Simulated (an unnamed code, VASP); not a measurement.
**Cross-check of GaAsH2 (honeycomb GaAs sheet capped with H on both sides) between VASP and the unnamed code**

Aim: how closely do two programs agree when they are given the same cell, functional and k mesh? Of the first pair: The structure shown is the start of the unnamed-code relaxation below; VASP solves that cell, so the two are compared at the walk's first step.

Program: the unnamed code. Level of theory: plane waves, with VASP 6.6.1 beside it; PBE. Results are calculated unless marked as measured.

### 1. The starting structure

The cell holds 4 atoms: 1 Ga, 1 As and 2 H. Cell: a = 4.083 Å, b = 4.083 Å, c = 16.630 Å, α = 90.0°, β = 90.0°, γ = 120.0°. As first built, before any earlier steps moved the atoms or strained the cell (in the runner's words): own sheet built from covalent radii; start for a relaxation. Vacuum lies along c.

### 2. The unnamed code: relaxation, PBE

The unnamed code runs on its PAW soft_1 files.

The two programs are compared at the cell with which this relaxation starts, whose forces are those of its first step.

input.yaml reads:

```yaml
crystal:
  lattice:
    - [4.0832095627, -2.777e-07, 0.0]
    - [-2.0416045409, 3.5361633491, 0.0]
    - [0.0, 0.0, 16.63]
  atoms:
    - { symbol: Ga, position: [0.3333333333, 0.6666666667, 0.5228026651] }
    - { symbol: As, position: [0.6666666667, 0.3333333333, 0.4758820093] }
    - { symbol: H, position: [0.3333333333, 0.6666666667, 0.6168212201] }
    - { symbol: H, position: [0.6666666667, 0.3333333333, 0.3844941054] }
kpoints:
  mp_grid: { grid: [7, 7, 1] }
scf:
  occupations: { method: fermi_dirac, width: 0.05 }
  max_iter: 100
  lower_state_search: "off"
hamiltonian:
  xc: pbe
  pseudopotentials: { kind: paw, paw: { folder: soft_1 } }
relax:
  adjacent_minimum: "off"
  f_tol: 0.01
  max_steps: 60
  cell: { fix: [c, alpha, beta] }
```

Command:

```console
$ dft run input.yaml --threads 4 --pin off --max-ram 10240MiB --backend cpu --events-out ev --progress --plain --runs-dir out
```

Numbers of over 12 decimals in the logs are rounded to 6 here.

The log of the run:

```text
Engine: dft, x86_64-unknown-linux-gnu
Pseudopotentials: kind: paw
Pseudopotential: Ga, paw, valence charge 13, recommended cutoff 420 eV (normal), soft_1/Ga.paw
Pseudopotential: As, paw, valence charge 15, recommended cutoff 420 eV (normal), soft_1/As.paw
Pseudopotential: H, paw, valence charge 1, recommended cutoff 420 eV (normal), soft_1/H.paw
Functional definition: PBE
  parameter kappa = 0.804
  parameter beta = 0.066725
  exchange = pbe_x(kappa = kappa, mu = beta*pi^2/3)
  correlation = pbe_c(beta = beta)
Crystal: 4 atoms, lattice volume = 240.119 Å³
Basis set: ecut = 420 eV, 4675 PW (Γ), exchange–correlation on 60×60×240 points (8 copies of the dense FFT grid, shifted against one another)
Bands: 19, of which v1, the nominal top of the filled ones, is band 15 counted from 1 (14 counted from 0)
Symmetry: 6 space group operations
Space group: P3m1 (ITA 156), of the structure as read, at distance tolerance 6.2e-5 Å
k-points: 8 of 49 (time reversal used)
Non-local potential: Ga, projectors of the file, l = 0: 2, l = 1: 2, l = 2: 3, l = 3: 1
Non-local potential: As, projectors of the file, l = 0: 2, l = 1: 2, l = 2: 3, l = 3: 1
Non-local potential: H, projectors of the file, l = 0: 2, l = 1: 1
PAW form: soft (Blöchl's): semilocal exchange-correlation on the pseudo side does not see the compensation charge
PAW one-centre angular grid: Ga, 590 points (default); XC on 64 Gauss nodes
PAW one-centre angular grid: As, 590 points (default); XC on 64 Gauss nodes
PAW one-centre angular grid: H, 110 points (default); XC on 64 Gauss nodes
Initial density: superposition of atomic densities (neutral atoms: chi_scale 0, normalization atom)
Initial wavefunctions: pseudopotential atomic-orbital guess
Functional: x = pbe(κ = 0.804, μ = 0.219515), c = pbe(β = 0.066725)
SCF iter   1: F=—  HF=-8671.570163 eV  |F-HF|=—  |Δ(HF+E_count)|=         —  Δρ=3.00e-2  dr2=1.97e0  ethr=3.10e-3  ⟨swp⟩=6.5  Hψ=819  notcnv=0
preconditioner: auto → Resta (q_TF=auto, 1.929 Å⁻¹)  ε∞=1.6  [insulator: Δε(μ)=1.865 eV  Ē_g=13.889 eV  σ=0.050 eV  W_gap=1.00  n_scr=28 (ndim 8)  ℏωp=10.7 eV  f_vac=0.652  D(μ)=0.00/eV (n_scr^D=0)  ε∞_Penn≈1.6  vacuum switching on, ρ_ref=1.4e-2 e/Å³]
SCF iter   2: F=—  HF=-8671.060751 eV  |F-HF|=—  |Δ(HF+E_count)|=   5.09e-1  Δρ=1.31e-2  dr2=3.42e-1  ethr=3.10e-3  ⟨swp⟩=3.4  Hψ=316  notcnv=0
SCF iter   3: F=—  HF=-8670.989890 eV  |F-HF|=—  |Δ(HF+E_count)|=   7.09e-2  Δρ=2.50e-3  dr2=3.61e-2  ethr=1.14e-3  ⟨swp⟩=4.2  Hψ=289  notcnv=0
SCF iter   4: F=—  HF=-8670.978112 eV  |F-HF|=—  |Δ(HF+E_count)|=   1.18e-2  Δρ=1.13e-3  dr2=2.80e-3  ethr=1.20e-4  ⟨swp⟩=3.4  Hψ=287  notcnv=0
SCF iter   5: F=—  HF=-8670.978260 eV  |F-HF|=—  |Δ(HF+E_count)|=   1.48e-4  Δρ=3.70e-4  dr2=2.35e-4  ethr=9.35e-6  ⟨swp⟩=2.5  Hψ=271  notcnv=0
SCF iter   6: F=—  HF=-8670.978350 eV  |F-HF|=—  |Δ(HF+E_count)|=   8.97e-5  Δρ=1.21e-4  dr2=5.29e-5  ethr=7.84e-7  ⟨swp⟩=2.1  Hψ=247  notcnv=0
SCF iter   7: F=—  HF=-8670.978360 eV  |F-HF|=—  |Δ(HF+E_count)|=   1.01e-5  Δρ=3.08e-5  dr2=1.86e-6  ethr=1.76e-7  ⟨swp⟩=2.0  Hψ=232  notcnv=0
SCF iter   8: F=—  HF=-8670.978362 eV  |F-HF|=—  |Δ(HF+E_count)|=   2.43e-6  Δρ=1.00e-5  dr2=2.01e-7  ethr=6.19e-9  ⟨swp⟩=2.0  Hψ=272  notcnv=0
SCF iter   9: F=-8670.978362 eV  HF=-8670.978362 eV  |F-HF|=2.42e-8  |Δ(HF+E_count)|=   2.67e-7  Δρ=2.47e-6  dr2=1.26e-8  ethr=3.33e-10  ⟨swp⟩=4.6  Hψ=554  notcnv=0
SCF 1 converged in 9 iterations: F = -8670.978362 eV  dr2 = 1.26e-8
  greatest PAW one-centre occupation: 0.999 electrons in one spin orbital (limit 2), on the As atom at site 1 (counted from 0), in its partial waves of l = 2
relax step   1: F+E_penalty+E_count = -8670.97836247 eV  Δ(F+E_penalty+E_count) = +0.000e0 eV  max|allowed force component| = 1.527e-2 eV/Å  Δτ_max = 0.0000 Å  P = -0.013 GPa  Ω = 240.119 Å³  fix = [c, alpha, beta]  reactions: c +0.001 GPa  (9 SCF iters, dr2 threshold 1.00e-7 eV, accepted)
[...]
relax step   2: F+E_penalty+E_count = -8670.97843061 eV  Δ(F+E_penalty+E_count) = -6.814e-5 eV  max|allowed force component| = 1.082e-2 eV/Å  Δτ_max = 0.0026 Å  P = -0.013 GPa  Ω = 239.782 Å³  energy of the carried Pulay correction = +3.977e-5 eV  fix = [c, alpha, beta]  reactions: c -0.016 GPa  (5 SCF iters, dr2 threshold 1.46e-8 eV, accepted)
[...]
relax step   3: F+E_penalty+E_count = -8670.97844695 eV  Δ(F+E_penalty+E_count) = -1.634e-5 eV  max|allowed force component| = 1.916e-3 eV/Å  Δτ_max = 0.0011 Å  P = -0.005 GPa  Ω = 239.765 Å³  energy of the carried Pulay correction = +4.166e-5 eV  fix = [c, alpha, beta]  reactions: c -0.004 GPa  (4 SCF iters, dr2 threshold 7.32e-9 eV, accepted)
[...]
relax step   4: F+E_penalty+E_count = -8670.97840475 eV  Δ(F+E_penalty+E_count) = +4.219e-5 eV  max|allowed force component| = 1.946e-3 eV/Å  Δτ_max = 0.0000 Å  P = -0.005 GPa  Ω = 239.765 Å³  fix = [c, alpha, beta]  reactions: c -0.006 GPa  stress off target by 4.30e-3 GPa on what of the cell is left free  SCF on the basis re-selected at this cell (its energy is not comparable with the rows above)  (6 SCF iters)
basis re-selected at this cell: Δ(F+E_penalty+E_count) = +4.219e-5 eV, ΔP = -0.000 GPa vs the last step (what re-selecting the basis moved, of the pressure what is left beyond the Pulay correction that the steps carried, after the strain that the cell walked since its last selection, with what the two solves' SCF thresholds leave and, on support functions, any second-order correction that the steps lacked; it is no m [...]
SCF converged after 6 iterations
Free energy (F): -8670.978405 eV
Harris-Foulkes:  -8670.978405 eV  (|F-HF|=1.82e-12)
Internal energy: -8670.978405 eV  (E = F + TS)
E sigma→0 (E₀):  -8670.978405 eV
Fermi energy:    -1.940911 eV
--- Per-component energies (eV) ---
  E_band       = -614.800978
  E_kinetic    = 234.289185
  E_local      = -14858.604414  (includes V_loc(G=0)·N_el)
  E_nonlocal   = -484.634920
  E_hartree    = 7583.334126
  E_xc         = -150.319753
  E_vxc        = -151.010366  (∫ρ·V_xc dr)
  E_paw        = -4006.491552  (= ΣΔE_a)
  E_vpaw       = -521.506762  (= ΣTr[D̂ρ^β])
  E_aug_tail   = -0.002052  (compensation charges beyond the density's cutoff)
  E_ewald      = 3011.450976
  E_smearing   = -0.000000  (= −TS)
  E_closure    = 0.000000  (closes the sum)
  Σ components = -8670.978405   (vs F -8670.978405, Δ=0.00e0)
--- Forces (eV/Å), atoms counted from 1 ---
  atom   1  Ga    -0.00000000     0.00000000    -0.00194593
  atom   2  As    -0.00000000     0.00000000     0.00157928
  atom   3  H      0.00000000    -0.00000000    -0.00002087
  atom   4  H      0.00000000    -0.00000000     0.00038767
  max |Σ_I F_I| component: 1.53e-7 eV/Å
--- Stress (GPa, compression-positive) ---
       -0.004298      -0.000000      -0.000000
       -0.000000      -0.004298      -0.000000
       -0.000000      -0.000000      -0.005599
  P = ⅓ Tr σ = -0.0047 GPa (-0.047 kbar)
--- Relaxed structure (3 steps of the walk, 3 accepted, 1 SCFs on fresh bases) ---
  F+E_penalty+E_count = -8670.97840475 eV   max|allowed force component| = 1.946e-3 eV/Å   (the final SCF, on the basis selected at the relaxed cell)
  cell:  # Å, volume = 239.7655 Å³
    - [4.080204, -2.774694981164932e-7, 0]
    - [-2.040102, 3.533561, 0]
    - [0, 0, 16.63]
  atoms:
    - { symbol: Ga, position: [0.333333, 0.666667, 0.522911] }
    - { symbol: As, position: [0.666667, 0.333333, 0.475793] }
    - { symbol: H, position: [0.333333, 0.666667, 0.616897] }
    - { symbol: H, position: [0.666667, 0.333333, 0.384399] }
```

Elapsed: 3 s, on 4 threads of Intel Xeon Platinum 8375C at 2.90GHz (Ice Lake), shared host; peak memory 0.57 GiB.

The column dr2 measures how far the density is from self-consistency, as an energy; F and HF (Harris–Foulkes) agree once it is small.

### 3. VASP: single point, PBE, start cell, pair 1

The same cell, functional, mesh and smearing now go to VASP, with its own data sets.

Lines of VASP's logs that name or quote its potential files are left out.

INCAR reads:

```
SYSTEM = GaAsH2
PREC = Accurate
ENCUT = 400
EDIFF = 1E-06
NELM = 120
ISMEAR = -1
SIGMA = 0.05
LREAL = .FALSE.
ALGO = Normal
GGA = PE
NBANDS = 16
LORBIT = 11
LWAVE = .FALSE.
LCHARG = .FALSE.
ISIF = 2
LASPH = .TRUE.
GGA_COMPAT = .FALSE.
EFERMI = MIDGAP
```

POSCAR reads:

```
GaAsH2
1.0
    4.0832100000      0.0000000000      0.0000000000
   -2.0416050000      3.5361630000      0.0000000000
    0.0000000000      0.0000000000     16.6300000000
Ga As H
1 1 2
Direct
    0.3333333333      0.6666666667      0.5228026458
    0.6666666666      0.3333333334      0.4758820204
    0.3333333333      0.6666666667      0.6168212267
    0.6666666666      0.3333333334      0.3844941070
```

KPOINTS reads:

```
Automatic mesh
0
Gamma
7 7 1
0 0 0
```

PAW data sets: Ga_d, As and H (PBE family, release 64).

Command:

```console
$ mpirun -np 1 vasp_std
```

The log of the run:

```text
[banner, memory and clock lines left out]
running    1 mpi-ranks, on    1 nodes
 distrk:  each k-point on    1 cores,    1 groups
 distr:  one band on    1 cores,    1 groups

 POSCAR found type information on POSCAR GaAsH
 POSCAR found :  3 types and       4 ions
 LDA part: xc-table for (Slater+PW92), standard interpolation
 POSCAR, INCAR and KPOINTS ok, starting setup
 FFT: planning ... GRIDC
 FFT: planning ... GRID_SOFT
 FFT: planning ... GRID
 WAVECAR not read
 entering main loop
       N       E                     dE             d eps       ncg     rms          rms(c)
DAV:   1     0.790792621645E+02    0.79079E+02   -0.76197E+03   288   0.831E+02
DAV:   2    -0.756837405544E+01   -0.86648E+02   -0.84907E+02   296   0.183E+02
DAV:   3    -0.148130933566E+02   -0.72447E+01   -0.72238E+01   328   0.596E+01
DAV:   4    -0.150329528956E+02   -0.21986E+00   -0.21954E+00   368   0.114E+01
DAV:   5    -0.150372495026E+02   -0.42966E-02   -0.42965E-02   360   0.135E+00    0.493E+00
DAV:   6    -0.145702055406E+02    0.46704E+00   -0.40731E-01   400   0.816E+00    0.274E+00
DAV:   7    -0.143980028564E+02    0.17220E+00   -0.65481E-01   352   0.496E+00    0.503E-01
DAV:   8    -0.143958488749E+02    0.21540E-02   -0.89689E-02   368   0.253E+00    0.289E-01
DAV:   9    -0.143925597935E+02    0.32891E-02   -0.10176E-02   352   0.631E-01    0.927E-02
DAV:  10    -0.143921775261E+02    0.38227E-03   -0.13652E-03   344   0.257E-01    0.582E-02
DAV:  11    -0.143914746624E+02    0.70286E-03   -0.10032E-03   344   0.182E-01    0.281E-02
DAV:  12    -0.143915583545E+02   -0.83692E-04   -0.10282E-04   384   0.606E-02    0.228E-02
DAV:  13    -0.143916740112E+02   -0.11566E-03   -0.15365E-04   328   0.497E-02    0.101E-02
DAV:  14    -0.143917662905E+02   -0.92279E-04   -0.34250E-05   336   0.255E-02    0.702E-03
DAV:  15    -0.143919169812E+02   -0.15069E-03   -0.11557E-05   312   0.153E-02    0.424E-03
DAV:  16    -0.143921438514E+02   -0.22687E-03   -0.19452E-05   304   0.160E-02    0.266E-03
DAV:  17    -0.143922193301E+02   -0.75479E-04   -0.55386E-06   328   0.121E-02    0.127E-03
DAV:  18    -0.143922541061E+02   -0.34776E-04   -0.27104E-06   352   0.718E-03    0.595E-04
DAV:  19    -0.143922574615E+02   -0.33554E-05   -0.10508E-07   280   0.233E-03    0.262E-04
DAV:  20    -0.143922623861E+02   -0.49246E-05   -0.30369E-07   288   0.170E-03    0.171E-04
DAV:  21    -0.143922625672E+02   -0.18113E-06   -0.12944E-08   272   0.556E-04
   1 F= -.14392263E+02 E0= -.14392263E+02  d E =-.686059E-08
```

From OUTCAR (step 3):

```text
ion  position               nearest neighbor table
   1  0.333  0.667  0.523-   3 1.56   2 2.48   2 2.48   2 2.48
   2  0.667  0.333  0.476-   4 1.52   1 2.48   1 2.48   1 2.48
   3  0.333  0.667  0.617-   1 1.56
   4  0.667  0.333  0.384-   2 1.52

  LATTYP: Found a hexagonal cell.
 ALAT       =     4.0832100000
 C/A-ratio  =     4.0727760757

 Subroutine GETGRP returns: Found  6 space group operations
 (whereof  6 operations were pure point group operations)

The static configuration has the point symmetry C_3v.

 Found      8 irreducible k-points:

   k-points           NKPTS =      8   k-points in BZ     NKDIM =      8   number of bands    NBANDS=     16

   dimension x,y,z NGX =    28 NGY =   28 NGZ =  108
   dimension x,y,z NGXF=    56 NGYF=   56 NGZF=  216

   ENCUT  =  400.0 eV  29.40 Ry    5.42 a.u.   6.66  6.66 27.12*2*pi/ulx,y,z

   NELECT =      20.0000    total number of electrons

 k-points in reciprocal lattice and weights: Automatic mesh
   0.00000000  0.00000000  0.00000000       0.020
   0.14285714 -0.00000000  0.00000000       0.122
   0.28571429 -0.00000000  0.00000000       0.122
   0.42857143 -0.00000000  0.00000000       0.122
   0.14285714  0.14285714  0.00000000       0.122
   0.28571429  0.14285714  0.00000000       0.245
   0.42857143  0.14285714  0.00000000       0.122
   0.28571429  0.28571429  0.00000000       0.122

 average (electrostatic) potential at core
       1 -72.9671       2 -57.3691       3 -38.6207       4 -40.5747

 E-fermi :  -2.7313

 k-point     1 :       0.0000    0.0000    0.0000
  band No.  band energies     occupation
    ...
      6     -14.9918      2.00000
      7      -9.2103      2.00000
      8      -5.6533      2.00000
      9      -3.5736      2.00000
     10      -3.5736      2.00000
     11      -1.9226      0.00000
     12       0.3601      0.00000
     13       1.4314      0.00000
     14       1.4504      0.00000
     15       1.4504      0.00000
    ...

 k-point     2 :       0.1429   -0.0000    0.0000
  band No.  band energies     occupation
    ...
      6     -14.8322      2.00000
      7      -9.1736      2.00000
      8      -5.8348      2.00000
      9      -4.7813      2.00000
     10      -3.8845      2.00000
     11      -0.7661      0.00000
     12       0.4261      0.00000
     13       1.2586      0.00000
     14       1.7447      0.00000
     15       2.0534      0.00000
    ...

 k-point     3 :       0.2857   -0.0000    0.0000
  band No.  band energies     occupation
    ...
      6     -14.4173      2.00000
      7      -9.2083      2.00000
      8      -6.7998      2.00000
      9      -5.3373      2.00000
     10      -4.4327      2.00000
     11      -0.7273      0.00000
     12       0.7794      0.00000
     13       1.6668      0.00000
     14       2.3710      0.00000
     15       2.8492      0.00000
    ...

  Total       -0.1544883     -0.1544883     -0.0342067     -0.0000000      0.0000000     -0.0000000
  in kB       -1.0308134     -1.0308131     -0.2282420     -0.0000000      0.0000000     -0.0000000
  external PRESSURE =      -0.7632895 kB  Pullay stress =       0.0000000 kB

  energy-cutoff  :      400.00
  volume of cell :      240.12
      direct lattice vectors                 reciprocal lattice vectors
     4.083210000  0.000000000  0.000000000     0.244905356  0.141396197  0.000000000
    -2.041605000  3.536163000  0.000000000     0.000000000  0.282792394  0.000000000
     0.000000000  0.000000000 16.630000000     0.000000000  0.000000000  0.060132291

 POSITION                                       TOTAL-FORCE (eV/Angst)
 -----------------------------------------------------------------------------------
     -0.00000      2.35744      8.69421         0.000000      0.000000      0.042493
      2.04160      1.17872      7.91392        -0.000000     -0.000000      0.069860
     -0.00000      2.35744     10.25774        -0.000000      0.000000     -0.019699
      2.04160      1.17872      6.39414        -0.000000      0.000000     -0.092654
 -----------------------------------------------------------------------------------
    total drift:                               -0.000000     -0.000012      0.000770

  FREE ENERGIE OF THE ION-ELECTRON SYSTEM (eV)
  ---------------------------------------------------
  free  energy   TOTEN  =       -14.3922625672 eV

  energy  without entropy=      -14.3922625604  energy(sigma->0) =      -14.39226256

 total charge
# of ion       s       p       d       tot
------------------------------------------
    1        0.873   0.847   9.988  11.708
    2        1.196   1.613   0.042   2.850
    3        0.533   0.009   0.000   0.543
    4        0.536   0.017   0.000   0.553
--------------------------------------------------
tot          3.138   2.486  10.030  15.654

[... 3 further parts left out ...]
```

The gap is read on the k-mesh alone, so it is an upper bound where the band edges lie off the mesh.

### 4. Differences

Known differences besides the potentials themselves: the data sets hold 30 valence electrons in the unnamed code (on its PAW soft_1 files) and 20 in VASP; the cutoff is 420 eV in the unnamed code and 400 eV in VASP. Total energies have different zeros and are not compared.

Forces (eV/Å; atoms numbered as in POSCAR):

```csv
atom,"unnamed code x, y, z","VASP x, y, z"
Ga1,"0.000, 0.000, 0.015","0.000, 0.000, 0.042"
As2,"0.000, 0.000, -0.007","0.000, 0.000, 0.070"
H3,"0.000, 0.000, -0.005","0.000, 0.000, -0.020"
H4,"0.000, 0.000, -0.003","0.000, 0.000, -0.093"
```

The forces differ by 35 meV/Å r.m.s., where the r.m.s. force is 0.005 eV/Å in the unnamed code and 0.036 eV/Å in VASP: the atoms lie near their places of rest in the unnamed code, so a percentage would say little (all taken over all components). Where the cell holds vacuum, a pressure given here is an average over it and none of the material.

### 5. What the set-up changes

Further runs change the set-up of one program: the unnamed code's method, potentials or start, or VASP's data sets, cutoff or form of LDA. The table gives that difference for each run.

```csv
run,r.m.s. force difference (meV/Å)
as above,35
"VASP with the data sets Ga_d, As_d and H and a cutoff of 520 eV",22
```

### 6. The unnamed code: relaxation, PBE

This run makes the geometry at which the two programs are then compared.

The structure compared here is the end of the unnamed-code relaxation.

This is the run of step 2 again, met here at its other cell.

(Continued in part 2 of 2.)

[Lines on the potential files, build, host, timing and source positions are cut from VASP's logs without a mark.]

[Logs are printed without paths, hosts, clocks, repeated set-up lines and the standing remarks that a program may print on its own settings, such as how far it seeks lower states.]

[Hosts, paths, dates, database ids (printed as entryN), source tags and the programs' standing remarks are cut or masked in the printed files.]

[VASP runs that did not converge can be left out without a line of their own.]
